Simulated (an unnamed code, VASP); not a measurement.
## NbC (NbC strained to the junction's net): VASP beside the unnamed code

One calculation is typed for both programs; each brings its own data sets. How far apart do they land? The cell is generated by rule, not measured, and may not be a known phase. The structure shown is the end of the unnamed-code relaxation below.

Program: the unnamed code. Level of theory: plane waves, with VASP 6.6.1 beside it; PBE. Results are calculated unless marked as measured.

### 1. The starting structure

The structure is cubic, space group Fm-3m (No. 225). Conventional cell: a = 4.483 Å, b = 4.483 Å, c = 4.483 Å, α = 90.00°, β = 90.00°, γ = 90.00°. Nb has 6 C at 2.24 Å nearest. Nearest to C lie 6 Nb at 2.24 Å. Farther neighbours are not listed. That group holds within 0.01 Å; judged at 0.001 Å it is R-3m (No. 166).

Coordinates:

```cif
data_structure
_symmetry_space_group_name_H-M 'Fm-3m'
_symmetry_Int_Tables_number 225
_cell_length_a 4.4828
_cell_length_b 4.4828
_cell_length_c 4.4828
_cell_angle_alpha 90.000
_cell_angle_beta 90.000
_cell_angle_gamma 90.000
_cell_volume 90.09
loop_
_atom_site_label
_atom_site_type_symbol
_atom_site_symmetry_multiplicity
_atom_site_Wyckoff_symbol
_atom_site_fract_x
_atom_site_fract_y
_atom_site_fract_z
_atom_site_occupancy
Nb1 Nb 4 a 0.00000 0.00000 0.00000 1
C1 C 4 b 0.50000 0.00000 0.00000 1
```

### 2. The unnamed code: relaxation, PBE

The unnamed code runs on its default PAW (the set named soft_2) files.

This run makes the geometry at which the two programs are then compared.

File input.yaml:

```yaml
crystal:
  lattice:
    - [3.168, 0.0, 0.0]
    - [-1.584, 2.7435684792, 0.0]
    - [0.0, 0.0, 7.8182002243]
  atoms:
    - { symbol: Nb, position: [0.0, 0.0, 0.0] }
    - { symbol: C, position: [0.3333333333, 0.6666666667, 0.1666666667] }
    - { symbol: Nb, position: [0.6666666667, 0.3333333333, 0.3333333333] }
    - { symbol: C, position: [0.0, 0.0, 0.5] }
    - { symbol: Nb, position: [0.3333333333, 0.6666666667, 0.6666666667] }
    - { symbol: C, position: [0.6666666667, 0.3333333333, 0.8333333333] }
kpoints:
  mp_grid: { grid: [12, 12, 4] }
scf:
  occupations: { method: fermi_dirac, width: 0.1 }
  max_iter: 150
hamiltonian:
  xc: pbe
relax:
  f_tol: 0.01
  max_steps: 40
  cell: { fix: [a, b, angles] }
```

The run is started by

```console
$ dft run input.yaml --threads 4 --pin off --max-ram 10240MiB --backend cpu --events-out ev --progress --plain --runs-dir out
```

Numbers of over 12 decimals in the logs are rounded to 6 here.

What it wrote:

```text
Engine: dft, aarch64-unknown-linux-gnu
Pseudopotentials: kind: paw
Pseudopotential: Nb, paw, valence charge 13, recommended cutoff 420 eV (normal), Nb.paw
Pseudopotential: C, paw, valence charge 4, recommended cutoff 420 eV (normal), C.paw
Functional definition: PBE
  parameter kappa = 0.804
  parameter beta = 0.066725
  exchange = pbe_x(kappa = kappa, mu = beta*pi^2/3)
  correlation = pbe_c(beta = beta)
Crystal: 6 atoms, lattice volume = 67.953 Å³
Basis set: ecut = 420 eV, 1335 PW (Γ), exchange–correlation on 48×48×108 points (8 copies of the dense FFT grid, shifted against one another)
Bands: 32, of which v1, the nominal top of the filled ones, is band 26 counted from 1 (25 counted from 0)
Symmetry: 36 space group operations
Space group: R-3m (ITA 166), of the structure as read, at distance tolerance 4.1e-5 Å
k-points: 69 of 576
Non-local potential: Nb, projectors of the file, l = 0: 3, l = 1: 2, l = 2: 2, l = 3: 1
Non-local potential: C, projectors of the file, l = 0: 2, l = 1: 2, l = 2: 1
PAW form: soft (Blöchl's): semilocal exchange-correlation on the pseudo side does not see the compensation charge
PAW one-centre angular grid: Nb, 590 points (default); XC on 64 Gauss nodes
PAW one-centre angular grid: C, 110 points (default); XC on 64 Gauss nodes
Initial density: superposition of atomic densities (neutral atoms: chi_scale 0, normalization atom), corrected by the library's trained network
Initial wavefunctions: pseudopotential atomic-orbital guess
Functional: x = pbe(κ = 0.804, μ = 0.219515), c = pbe(β = 0.066725)
SCF iter   1: F=—  HF=-14412.983487 eV  |F-HF|=—  |Δ(HF+E_count)|=         —  Δρ=4.37e-3  dr2=1.64e-2  ethr=1.77e-3  ⟨swp⟩=5.0  Hψ=8897  notcnv=0
preconditioner: auto → Kerker (q_TF=auto, 2.601 Å⁻¹)  [metal: Δε(μ)=0.016 eV  Ē_g=7.471 eV  σ=0.100 eV  W_gap=0.04  n_scr=24 (ndim 8)  ℏωp=23.4 eV  f_vac=0.000  D(μ)=2.25/eV (n_scr^D=24)]
SCF iter   2: F=—  HF=-14412.979068 eV  |F-HF|=—  |Δ(HF+E_count)|=   4.42e-3  Δρ=1.09e-3  dr2=5.16e-4  ethr=3.22e-5  ⟨swp⟩=2.1  Hψ=3371  notcnv=0
SCF iter   3: F=—  HF=-14412.979122 eV  |F-HF|=—  |Δ(HF+E_count)|=   5.35e-5  Δρ=5.21e-4  dr2=7.87e-5  ethr=1.01e-6  ⟨swp⟩=2.0  Hψ=2824  notcnv=0
SCF iter   4: F=—  HF=-14412.979214 eV  |F-HF|=—  |Δ(HF+E_count)|=   9.22e-5  Δρ=7.17e-5  dr2=2.30e-6  ethr=1.54e-7  ⟨swp⟩=2.8  Hψ=3799  notcnv=0
iter 5 did not close the SCF: its close was put off for the readings that it lacked (scf_convergence_deferred on its scf_iter line)
SCF iter   5: F=-14412.979215 eV  HF=-14412.979215 eV  |F-HF|=3.21e-9  |Δ(HF+E_count)|=   1.19e-6  Δρ=1.36e-5  dr2=5.81e-8  ethr=4.50e-9  ⟨swp⟩=2.2  Hψ=3128  notcnv=0
SCF iter   6: F=-14412.979215 eV  HF=-14412.979215 eV  |F-HF|=2.08e-9  |Δ(HF+E_count)|=   1.08e-8  Δρ=2.44e-6  dr2=4.55e-9  ethr=1.14e-10  ⟨swp⟩=1.4  Hψ=7001  notcnv=0
SCF 1 converged in 6 iterations: F = -14412.979215 eV  dr2 = 4.55e-9
  greatest PAW one-centre occupation: 0.998 electrons in one spin orbital (limit 2), on the Nb atom at site 4 (counted from 0), in its partial waves of l = 0
relax step   1: F+E_penalty+E_count = -14412.97921529 eV  Δ(F+E_penalty+E_count) = +0.000e0 eV  max|allowed force component| = 3.957e-26 eV/Å  Δτ_max = 0.0000 Å  P = -1.172 GPa  Ω = 67.953 Å³  fix = [a, b, alpha, beta, gamma]  reactions: a -0.255, b -0.255 GPa  (6 SCF iters, dr2 threshold 1.00e-7 eV, accepted)
[...]
relax step   3: F+E_penalty+E_count = -14412.98340033 eV  Δ(F+E_penalty+E_count) = -4.185e-3 eV  max|allowed force component| = 3.784e-26 eV/Å  Δτ_max = 0.0000 Å  P = +0.510 GPa  Ω = 67.572 Å³  energy of the carried Pulay correction = +5.484e-4 eV  fix = [a, b, alpha, beta, gamma]  reactions: a +0.785, b +0.785 GPa  (7 SCF iters, accepted)
[...]
relax step   4: F+E_penalty+E_count = -14412.98285983 eV  Δ(F+E_penalty+E_count) = +5.405e-4 eV  max|allowed force component| = 1.890e-26 eV/Å  Δτ_max = 0.0000 Å  P = +0.502 GPa  Ω = 67.572 Å³  fix = [a, b, alpha, beta, gamma]  reactions: a +0.781, b +0.781 GPa  stress off target by 5.57e-2 GPa on what of the cell is left free  SCF on the basis re-selected at this cell (its energy is not comparable with the rows above)  (4 SCF iters)
[...]
relax step   5: F+E_penalty+E_count = -14412.98287152 eV  Δ(F+E_penalty+E_count) = -1.169e-5 eV  max|allowed force component| = 2.213e-26 eV/Å  Δτ_max = 0.0000 Å  P = +0.534 GPa  Ω = 67.565 Å³  energy of the carried Pulay correction = +1.046e-5 eV  fix = [a, b, alpha, beta, gamma]  reactions: a +0.801, b +0.801 GPa  (3 SCF iters, dr2 threshold 7.75e-9 eV, accepted)
[...]
relax step   6: F+E_penalty+E_count = -14412.98286318 eV  Δ(F+E_penalty+E_count) = +8.338e-6 eV  max|allowed force component| = 2.655e-27 eV/Å  Δτ_max = 0.0000 Å  P = +0.534 GPa  Ω = 67.565 Å³  fix = [a, b, alpha, beta, gamma]  reactions: a +0.801, b +0.801 GPa  stress off target by 4.35e-4 GPa on what of the cell is left free  SCF on the basis re-selected at this cell (its energy is not comparable with the rows above)  (3 SCF iters)
basis re-selected at this cell: Δ(F+E_penalty+E_count) = +8.338e-6 eV, ΔP = +0.000 GPa vs the last step (what re-selecting the basis moved, of the pressure what is left beyond the Pulay correction that the steps carried, after the strain that the cell walked since its last selection, with what the two solves' SCF thresholds leave and, on support functions, any second-order correction that the steps lacked; it is no m [...]
SCF converged after 3 iterations
Free energy (F): -14412.982863 eV
Harris-Foulkes:  -14412.982863 eV  (|F-HF|=1.09e-11)
Internal energy: -14412.909192 eV  (E = F + TS)
E sigma→0 (E₀):  -14412.946028 eV
Entropy (-TS):   -0.073671 eV (-12.278 meV/atom)
Fermi energy:    18.625004 eV
--- Per-component energies (eV) ---
  E_band       = -107.615867
  E_kinetic    = 1452.006535
  E_local      = -2118.436094  (includes V_loc(G=0)·N_el)
  E_nonlocal   = 431.315828
  E_hartree    = 644.085707
  E_xc         = -675.089907
  E_vxc        = -823.411983  (∫ρ·V_xc dr)
  E_paw        = -9513.880604  (= ΣΔE_a)
  E_vpaw       = -337.261471  (= ΣTr[D̂ρ^β])
  E_aug_tail   = 0.000052  (compensation charges beyond the density's cutoff)
  E_ewald      = -4632.910709
  E_smearing   = -0.073671  (= −TS)
  E_closure    = 0.000000  (closes the sum)
  Σ components = -14412.982863   (vs F -14412.982863, Δ=0.00e0)
--- Forces (eV/Å), atoms counted from 1 ---
  atom   1  Nb     0.00000000     0.00000000     0.00000000
  atom   2  C      0.00000000     0.00000000     0.00000000
  atom   3  Nb     0.00000000     0.00000000    -0.00000000
  atom   4  C      0.00000000     0.00000000     0.00000000
  atom   5  Nb     0.00000000     0.00000000     0.00000000
  atom   6  C     -0.00000000     0.00000000     0.00000000
  max |Σ_I F_I| component: 3.16e-27 eV/Å
--- Stress (GPa, compression-positive) ---
        0.800806       0.000000      -0.000000
        0.000000       0.800806      -0.000000
       -0.000000      -0.000000       0.000435
  P = ⅓ Tr σ = 0.5340 GPa (5.340 kbar)
--- Relaxed structure (4 steps of the walk, 3 accepted, 2 SCFs on fresh bases) ---
  F+E_penalty+E_count = -14412.98286318 eV   max|allowed force component| = 2.655e-27 eV/Å   (the final SCF, on the basis selected at the relaxed cell)
  cell:  # Å, volume = 67.5646 Å³
    - [3.168000, 0, 0]
    - [-1.584000, 2.743568, 0]
    - [0, 0, 7.773534]
  atoms:
    - { symbol: Nb, position: [0, 0, 0] }
    - { symbol: C, position: [0.333333, 0.666667, 0.166667] }
    - { symbol: Nb, position: [0.666667, 0.333333, 0.333333] }
    - { symbol: C, position: [0, 0, 0.5] }
    - { symbol: Nb, position: [0.333333, 0.666667, 0.666667] }
    - { symbol: C, position: [0.666667, 0.333333, 0.833333] }
```

The job ended after 11 s (4 threads of Arm Neoverse V1, shared host; peak memory 0.45 GiB).

### 3. VASP: single point, PBE

The same cell, functional, mesh and smearing now go to VASP, with its own data sets.

Lines of VASP's logs that name or quote its potential files are left out.

File INCAR:

```
PREC     = Accurate       # precision mode
ENCUT    = 520            # plane-wave cutoff, eV
EDIFF    = 1E-6           # SCF threshold, eV
ISMEAR   = -1             # smearing method
SIGMA    = 0.1            # smearing width, eV
LREAL    = False          # projectors in reciprocal space
LASPH    = True           # aspherical terms in the spheres
NELM     = 100            # most SCF steps
ALGO     = Normal         # electronic algorithm
ISIF     = 2              # what is computed and relaxed
LWAVE    = False          # write WAVECAR
LCHARG   = False          # write CHGCAR
GGA      = PE             # functional
NBANDS   = 34             # bands
```

File POSCAR:

```
NbC
1.0
    3.1680000000      0.0000000000      0.0000000000
   -1.5840000000      2.7435684792      0.0000000000
    0.0000000000      0.0000000000      7.7735335021
Nb C
3 3
Direct
    0.0000000000      0.0000000000      0.0000000000
    0.6666666667      0.3333333333      0.3333333333
    0.3333333333      0.6666666667      0.6666666667
    0.3333333333      0.6666666667      0.1666666667
    0.0000000000      0.0000000000      0.5000000000
    0.6666666667      0.3333333333      0.8333333333
```

File KPOINTS:

```
Automatic mesh
0
Gamma
  12 12 4
```

PAW data sets: Nb_sv and C (PBE family, release 64).

The run is started by

```console
$ mpirun -np 1 vasp_std > vasp.out
```

What it wrote:

```text
[banner, memory and clock lines left out]
POSCAR found type information on POSCAR NbC
 POSCAR found :  2 types and       6 ions
 LDA part: xc-table for (Slater+PW92), standard interpolation
 POSCAR, INCAR and KPOINTS ok, starting setup
 FFT: planning ... GRIDC
 FFT: planning ... GRID_SOFT
 FFT: planning ... GRID
 WAVECAR not read
 entering main loop
N       E                     dE             d eps       ncg     rms          rms(c)
DAV:   1     0.582273292460E+03    0.58227E+03   -0.27190E+04  4692   0.155E+03
DAV:   2    -0.239706767717E+02   -0.60624E+03   -0.58859E+03  5618   0.615E+02
DAV:   3    -0.704746000466E+02   -0.46504E+02   -0.45665E+02  8656   0.133E+02
DAV:   4    -0.728974757745E+02   -0.24229E+01   -0.24076E+01  7504   0.248E+01
DAV:   5    -0.730011713375E+02   -0.10370E+00   -0.10357E+00  7872   0.551E+00    0.224E+01
DAV:   6    -0.618255699219E+02    0.11176E+02   -0.65633E+01  6902   0.408E+01    0.671E+00
DAV:   7    -0.616559796737E+02    0.16959E+00   -0.42654E+00  7846   0.113E+01    0.374E+00
DAV:   8    -0.616690987167E+02   -0.13119E-01   -0.36216E-01  6942   0.299E+00    0.141E+00
DAV:   9    -0.616722680981E+02   -0.31694E-02   -0.75950E-02  8574   0.192E+00    0.535E-01
DAV:  10    -0.616712530975E+02    0.10150E-02   -0.10623E-02  7342   0.723E-01    0.192E-01
DAV:  11    -0.616714718822E+02   -0.21878E-03   -0.82948E-04  6500   0.265E-01    0.257E-02
DAV:  12    -0.616714689443E+02    0.29379E-05   -0.57411E-05  8240   0.497E-02    0.135E-02
DAV:  13    -0.616714685159E+02    0.42834E-06   -0.35265E-05  7706   0.445E-02    0.159E-02
DAV:  14    -0.616714663867E+02    0.21292E-05   -0.12469E-05  7366   0.278E-02    0.347E-03
DAV:  15    -0.616714665104E+02   -0.12372E-06   -0.38767E-07  3920   0.425E-03
   1 F= -.61671467E+02 E0= -.61634636E+02  d E =-.736602E-01
```

Hardware: 1 MPI rank of an x86-64 processor (model not recorded), shared host.

From OUTCAR (step 3):

```text
 ion  position               nearest neighbor table
   1  0.000  0.000  0.000-   4 2.24   6 2.24   6 2.24   4 2.24   6 2.24   4 2.24
   2  0.667  0.333  0.333-   4 2.24   4 2.24   4 2.24   5 2.24   5 2.24   5 2.24
   3  0.333  0.667  0.667-   6 2.24   6 2.24   6 2.24   5 2.24   5 2.24   5 2.24
   4  0.333  0.667  0.167-   2 2.24   2 2.24   2 2.24   1 2.24   1 2.24   1 2.24
   5  0.000  0.000  0.500-   2 2.24   3 2.24   2 2.24   3 2.24   2 2.24   3 2.24
   6  0.667  0.333  0.833-   3 2.24   3 2.24   3 2.24   1 2.24   1 2.24   1 2.24

   3 primitive cells build up your supercell.

   3 primitive cells build up your supercell.

----------------------------------------------------------------------------------------

  volume of cell :      22.5215

  direct lattice vectors                    reciprocal lattice vectors
     0.000000000 -1.829045653  2.591177834    -0.000000000 -0.364488806  0.128641627
     1.584000000  0.914522827  2.591177835     0.315656566  0.182244403  0.128641627
    -1.584000000  0.914522826  2.591177834    -0.315656566  0.182244403  0.128641627

 Following reciprocal coordinates:
            Coordinates               Weight
  0.000000  0.000000  0.000000      1.000000
  0.083333  0.000000  0.000000      6.000000
  0.166667  0.000000  0.000000      6.000000
  0.250000  0.000000  0.000000      6.000000
  0.333333 -0.000000  0.000000      6.000000
  0.416667  0.000000  0.000000      6.000000
  0.500000  0.000000  0.000000      3.000000
  0.083333  0.083333  0.000000      6.000000
[...]
32      15.6626      0.00000
     33      15.7953      0.00000
     34      17.4373      0.00000

 k-point    19 :       0.3333    0.3333    0.0000
  band No.  band energies     occupation
      1     -43.1995      2.00000
      2     -43.1995      2.00000
      3     -43.1995      2.00000
      4     -19.5792      2.00000
      5     -19.5792      2.00000
      6     -19.5792      2.00000
      7     -19.5491      2.00000
      8     -19.5491      2.00000
      9     -19.5491      2.00000
     10     -19.2079      2.00000
     11     -19.2079      2.00000
     12     -19.2079      2.00000
     13       1.4976      2.00000
     14       1.4976      2.00000
     15       1.4976      2.00000
     16       6.6691      2.00000
     17       6.6691      2.00000
     18       6.6691      2.00000
     19       8.1139      2.00000
     20       8.1139      2.00000
     21       8.1139      2.00000
     22       8.3346      2.00000
     23       8.3346      2.00000
     24       8.3346      2.00000
     25      13.1606      0.00189
     26      13.1606      0.00189
     27      13.1606      0.00189
     28      14.3928      0.00000
     29      14.3928      0.00000
     30      14.3928      0.00000
     31      15.7826      0.00000
     32      15.7826      0.00000
     33      15.7826      0.00000
     34      17.7619      0.00000

 k-point    20 :       0.0000    0.0000    0.2500
  band No.  band energies     occupation
      1     -43.3210      2.00000
      2     -43.2771      2.00000
      3     -43.2328      2.00000
      4     -19.8040      2.00000
      5     -19.4623      2.00000
      6     -19.1126      2.00000
      7     -19.1126      2.00000
      8     -19.1015      2.00000
      9     -19.0785      2.00000
     10     -19.0785      2.00000
     11     -19.0440      2.00000
     12     -19.0440      2.00000
     13      -0.7837      2.00000
     14       0.4458      2.00000
     15       2.1934      2.00000
     16       5.4667      2.00000
     17       7.5317      2.00000
     18       7.5317      2.00000
     19       7.8030      2.00000
     20       8.6763      2.00000
     21       8.6763      2.00000
     22      10.4091      2.00000
     23      10.7664      2.00000
     24      10.7664      2.00000
     25      11.6265      1.99954
     26      11.6265      1.99954
     27      12.6191      0.35040
     28      12.6797      0.20753
     29      12.6797      0.20753
     30      13.5984      0.00002
     31      14.1440      0.00000
     32      14.1440      0.00000
     33      14.2399      0.00000
     34      14.2400      0.00000

 k-point    21 :       0.0833    0.0000    0.2500
  band No.  band energies     occupation
      1     -43.3151      2.00000
      2     -43.2724      2.00000
      3     -43.2296      2.00000
      4     -19.7867      2.00000
      5     -19.4645      2.00000
      6     -19.1617      2.00000
      7     -19.1396      2.00000
      8     -19.1118      2.00000
      9     -19.1100      2.00000
     10     -19.0894      2.00000
     11     -19.0668      2.00000
     12     -19.0417      2.00000
     13      -0.6350      2.00000
     14       0.5170      2.00000
     15       2.1294      2.00000
     16       5.5349      2.00000
     17       7.5168      2.00000
     18       7.5254      2.00000
     19       7.7313      2.00000
     20       8.5860      2.00000
     21       9.0091      2.00000
     22      10.0502      2.00000
     23      10.2876      2.00000
     24      10.2964      2.00000
     25      11.3681      1.99997
     26      11.9865      1.98329
     27      12.1530      1.91473
     28      12.9622      0.01365
     29      13.2607      0.00069
     30      13.9653      0.00000
     31      14.0691      0.00000
     32      14.0932      0.00000
     33      14.2612      0.00000
     34      15.2252      0.00000

 [... further k-points ...]

------------------------ aborting loop because EDIFF is reached ----------------------------------------

  FORCE on cell =-STRESS in cart. coord.  units (eV):
  Direction    XX          YY          ZZ          XY          YZ          ZX
  --------------------------------------------------------------------------------------
  augment    60.82552    60.82554    60.76864     0.00001    -0.00000     0.00000
  -------------------------------------------------------------------------------------
  Total        0.1435844      0.1435844     -0.1935639      0.0000000     -0.0000000      0.0000000
  in kB        3.4048532      3.4048532     -4.5900300      0.0000000     -0.0000000      0.0000000
  external PRESSURE =       0.7398922 kB  Pullay stress =       0.0000000 kB

 VOLUME and BASIS-vectors are now :
 -----------------------------------------------------------------------------
  energy-cutoff  :      520.00
  volume of cell :       67.56
      direct lattice vectors                 reciprocal lattice vectors
     3.168000000  0.000000000  0.000000000     0.315656566  0.182244403  0.000000000
    -1.584000000  2.743568479  0.000000000     0.000000000  0.364488806  0.000000000
     0.000000000  0.000000000  7.773533502     0.000000000  0.000000000  0.128641627

 POSITION                                       TOTAL-FORCE (eV/Angst)
 -----------------------------------------------------------------------------------
      0.00000      0.00000      0.00000        -0.000000      0.000000     -0.000000
      1.58400      0.91452      2.59118        -0.000000      0.000000     -0.000000
     -0.00000      1.82905      5.18236         0.000000     -0.000000      0.000000
     -0.00000      1.82905      1.29559        -0.000000     -0.000000      0.000000
      0.00000      0.00000      3.88677         0.000000      0.000000     -0.000000
      1.58400      0.91452      6.47794         0.000000      0.000000     -0.000000
 -----------------------------------------------------------------------------------
    total drift:                                0.000000     -0.000000      0.000000

  FREE ENERGIE OF THE ION-ELECTRON SYSTEM (eV)
  ---------------------------------------------------
  free  energy   TOTEN  =       -61.6714665104 eV

  energy  without entropy=      -61.5978062667  energy(sigma->0) =      -61.63463639

[... 3 further parts left out ...]
```

The run ends at a pressure of 0.07 GPa.

### 4. Differences

Known differences besides the potentials themselves: the cutoff is 420 eV in the unnamed code and 520 eV in VASP; the unnamed code's pressure holds a Pulay correction, VASP's none. Total energies have different zeros and are not compared.

The two programs side by side:

| quantity | unnamed code | VASP | difference |
| --- | --- | --- | --- |
| pressure (GPa) | 0.53 | 0.07 | +0.46 |

### 5. What came out

| Property | Result |
| --- | --- |
| difference in pressure (single point, PBE) | 0.46 GPa |

The difference in pressure is 0.46 GPa (single point, PBE), within the 1 GPa picked in this series as the mark of a large difference. 1 further pair of this series is not shown here. Such differences can come from data sets, numerical settings and the points named under the comparisons, not from the functional's error against experiment.

[Lines on the potential files, build, host, timing and source positions are cut from VASP's logs without a mark.]

[Logs are printed without paths, hosts, clocks, repeated set-up lines and the standing remarks that a program may print on its own settings, such as how far it seeks lower states.]

[Hosts, paths, dates, database ids (printed as entryN), source tags and the programs' standing remarks are cut or masked in the printed files.]

[VASP runs that did not converge can be left out without a line of their own.]
